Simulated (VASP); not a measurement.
Given:

```
CELL_PARAMETERS angstrom
      3.77750     0.00000     0.00000
      0.00000     3.77750     0.00000
      0.00000     0.00000     3.77750
ATOMIC_POSITIONS crystal
  Cu 0.00000 0.50000 0.50000
  Cu 0.50000 0.00000 0.50000
  Cu 0.50000 0.50000 0.00000
  Au 0.00000 0.00000 0.00000
```

Computed with PBE GGA, VASP's PBE PAW potentials (set 64) (plane waves; VASP 6.6.1). Run with 480 eV cut-off, 12×12×12 Γ-centred mesh, first-order Methfessel-Paxton smearing of 0.10 eV, potentials Cu Au.

Stress in GPa, positive for a compressed cell; the cube axes lie along x, y and z, and the ions stay on their sites.

| strain | σxx | σyy | σzz |
|---|---|---|---|
| none | 0.44 | 0.44 | 0.44 |
| εzz = +0.5 % | -0.27 | -0.27 | -0.49 |
| εzz = -0.5 % | 1.05 | 1.05 | 1.24 |
| εzz = +1.0 % | -0.84 | -0.84 | -1.32 |
| εzz = -1.0 % | 1.74 | 1.74 | 2.13 |
| εzz = +1.5 % | -1.41 | -1.41 | -2.14 |
| εzz = -1.5 % | 2.43 | 2.43 | 3.11 |
| εzz = +2.0 % | -1.94 | -1.94 | -2.94 |
| εzz = -2.0 % | 3.12 | 3.12 | 4.20 |

**Question.** Fit C11 and C12 to these rows, and predict the stress for εzz = -3.0 %.

**Answer.** Least squares on Δσ_i = −C11 ε_i − C12 (ε_j + ε_k) over all components shown gives C11 = 176 GPa and C12 = 127 GPa, and so σxx, σyy, σzz = 4.26, 4.26, 5.73 GPa. The run gave 4.56, 4.56, 6.39 GPa; the difference holds the non-linear terms and numerical noise.

Left out are shears, moved atoms, failed runs and, from the fit, strains over 2.5 %.

The compound is Cu3Au in the L1_2 structure.
